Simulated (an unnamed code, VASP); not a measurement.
# AlBPHNF (H-AlN-F chair under honeycomb BP, AA) in two plane-wave programs, part 2 of 2

One calculation is typed for both programs; each brings its own data sets and cutoff. How far apart do they land?  The cell is taken from a series of runs on this material, whose earlier steps may have relaxed or scaled it; both programs get it as it stands.

VASP 6.6.1 and the unnamed code.

So far: The structure; the unnamed code: relaxation, PBE with D3(BJ); VASP: single point, PBE with D3(BJ).

## 3. VASP: single point, PBE with D3(BJ) (continued)

Level of this step: PBE with D3(BJ); plane waves and PAW (F, N, Al, H, P, B) (VASP).

Numbers of over 12 decimals in the logs are rounded to 6 here.

From OUTCAR (step 3):

```text
ion  position               nearest neighbor table
   1  0.667  0.333  0.249-   2 1.28
   2  0.667  0.333  0.284-   1 1.28   3 1.95   3 1.95   3 1.95
   3  0.333  0.667  0.302-   4 1.52   2 1.95   2 1.95   2 1.95
   4  0.333  0.667  0.344-   3 1.52
   5  0.667  0.333  0.420-   6 1.84   6 1.84   6 1.84
   6  0.333  0.667  0.420-   5 1.84   5 1.84   5 1.84

  LATTYP: Found a hexagonal cell.
 ALAT       =     3.1890000000
 C/A-ratio  =    11.3452492944

 Subroutine GETGRP returns: Found  6 space group operations
 (whereof  6 operations were pure point group operations)

The static configuration has the point symmetry C_3v.

 Found     19 irreducible k-points:

   k-points           NKPTS =     19   k-points in BZ     NKDIM =     19   number of bands    NBANDS=     18

   dimension x,y,z NGX =    24 NGY =   24 NGZ =  270
   dimension x,y,z NGXF=    48 NGYF=   48 NGZF=  540

   ENCUT  =  520.0 eV  38.22 Ry    6.18 a.u.   5.93  5.93 67.27*2*pi/ulx,y,z

   NELECT =      24.0000    total number of electrons

 k-points in reciprocal lattice and weights: Automatic mesh
   0.00000000  0.00000000  0.00000000       0.007
   0.08333333  0.00000000  0.00000000       0.042
   0.16666667 -0.00000000  0.00000000       0.042
   0.25000000  0.00000000  0.00000000       0.042
   0.33333333  0.00000000  0.00000000       0.042
   0.41666667  0.00000000  0.00000000       0.042
   0.50000000  0.00000000  0.00000000       0.021
   0.08333333  0.08333333  0.00000000       0.042
   0.16666667  0.08333333  0.00000000       0.083
[...]
0.33333333  0.25000000  0.00000000       0.083
   0.33333333  0.33333333  0.00000000       0.014

 dipolmoment           0.000000      0.000000      0.059086 electrons x Angstroem

 average (electrostatic) potential at core
       1 -85.8611       2 -73.9898       3 -83.3277       4 -38.4948       5 -90.7684
       6 -34.8523

 E-fermi :  -2.0154

 k-point     1 :       0.0000    0.0000    0.0000
  band No.  band energies     occupation
    ...
      8      -6.2951      2.00000
      9      -5.1907      2.00000
     10      -5.1907      2.00000
     11      -4.0765      2.00000
     12      -4.0765      2.00000
     13      -1.5434      0.00016
     14       0.8566      0.00000
     15       1.4485      0.00000
     16       1.6742      0.00000
     17       2.1207      0.00000
    ...

 k-point     2 :       0.0833    0.0000    0.0000
  band No.  band energies     occupation
    ...
      8      -6.2178      2.00000
      9      -5.3781      2.00000
     10      -5.2324      2.00000
     11      -4.6144      2.00000
     12      -4.2852      2.00000
     13      -1.2778      0.00000
     14       0.9980      0.00000
     15       1.5704      0.00000
     16       1.8044      0.00000
     17       2.0743      0.00000
    ...

 k-point     3 :       0.1667   -0.0000    0.0000
  band No.  band energies     occupation
    ...
      8      -6.1237      2.00000
      9      -5.8884      2.00000
     10      -5.6139      2.00000
     11      -5.3416      2.00000
     12      -4.7664      2.00000
     13      -0.6575      0.00000
     14       1.3056      0.00000
     15       1.6431      0.00000
     16       1.9540      0.00000
     17       2.2207      0.00000
    ...

 Edisp (eV)   -0.70764

  Total      -0.09344    -0.09344    14.10495     0.00000     0.00000     0.00000
  in kB      -0.46985    -0.46985    70.92083     0.00000     0.00000     0.00000
  external pressure =       23.33 kB  Pullay stress =        0.00 kB

  energy-cutoff  :      520.00
  volume of cell :      318.65
      direct lattice vectors                 reciprocal lattice vectors
     3.189000000  0.000000000  0.000000000     0.313577924  0.181044300  0.000000000
    -1.594500000  2.761755000  0.000000000     0.000000000  0.362088599  0.000000000
     0.000000000  0.000000000 36.180000000     0.000000000  0.000000000  0.027639580

 POSITION                                       TOTAL-FORCE (eV/Angst)
 -----------------------------------------------------------------------------------
      1.59450      0.92058      9.00000        -0.000000      0.000000     -9.227477
      1.59450      0.92058     10.28000         0.000000     -0.000000      8.006889
      0.00000      1.84117     10.92000         0.000000     -0.000000      0.312435
      0.00000      1.84117     12.44000        -0.000000     -0.000000      0.826604
      1.59450      0.92058     15.19000         0.000000     -0.000000      0.049990
      0.00000      1.84117     15.19000         0.000000     -0.000000      0.031558
 -----------------------------------------------------------------------------------
    total drift:                               -0.000001      0.000001      0.000260

  FREE ENERGIE OF THE ION-ELECTRON SYSTEM (eV)
  ---------------------------------------------------
  free  energy   TOTEN  =       -31.0035323663 eV

  energy  without entropy=      -31.0035301376  energy(sigma->0) =      -31.00353125

 vacuum level on the upper side and lower side of the slab         2.695         1.481

 total charge
# of ion       s       p       d       tot
------------------------------------------
    1        1.752   4.403   0.000   6.154
    2        1.230   2.608   0.000   3.838
    3        0.401   0.444   0.000   0.845
    4        0.573   0.009   0.000   0.582
    5        0.992   1.641   0.000   2.632
    6        0.705   1.269   0.000   1.975
--------------------------------------------------
tot          5.654  10.373   0.000  16.027

[... 3 further parts left out ...]
```

The gap is read on the k-mesh alone, so it is an upper bound where the band edges lie off the mesh.

## 4. Side by side

Known differences besides the PAW data sets themselves: the unnamed code cuts the interaction across the vacuum, VASP repeats the sheet with a dipole correction; the cutoff is 420 eV in the unnamed code and 520 eV in VASP. Total energies have different zeros and are not compared.

Forces (eV/Å; atoms numbered as in POSCAR):

```
atom       unnamed x, y, z          VASP x, y, z
  F1  0.000, 0.000, -8.625  0.000, 0.000, -9.227
  N2   0.000, 0.000, 7.408   0.000, 0.000, 8.007
 Al3   0.000, 0.000, 0.311   0.000, 0.000, 0.312
  H4   0.000, 0.000, 0.823   0.000, 0.000, 0.827
  P5   0.000, 0.000, 0.050   0.000, 0.000, 0.050
  B6   0.000, 0.000, 0.032   0.000, 0.000, 0.032
```

The forces differ by 200 meV/Å r.m.s., which is 6.9 % of the r.m.s. force of 2.89 eV/Å (both taken over all components).

## 5. Outcome

```json
{
  "r.m.s. force difference (single point, PBE with D3(BJ))": "6.9 % of the r.m.s. force"
}
```

**Reading.** The r.m.s. force difference is 6.9 % of the r.m.s. force (single point, PBE with D3(BJ)), beyond the 3 % picked in this series as the mark of a large difference. No further run finished for the single point, PBE with D3(BJ) pair, so its cause stays open. 1 further run on this material is not shown. Differences of this kind measure data sets and numerical settings, not the functional's error against experiment.

[Lines on the potential files, build, host, timing and source positions are cut from VASP's logs without a mark.]

[Logs are printed without paths, hosts, clocks, repeated set-up lines and the standing remarks that a program may print on its own settings, such as how far it seeks lower states.]

[Hosts, paths, dates, database ids (printed as entryN), source tags and the programs' standing remarks are cut or masked in the printed files.]
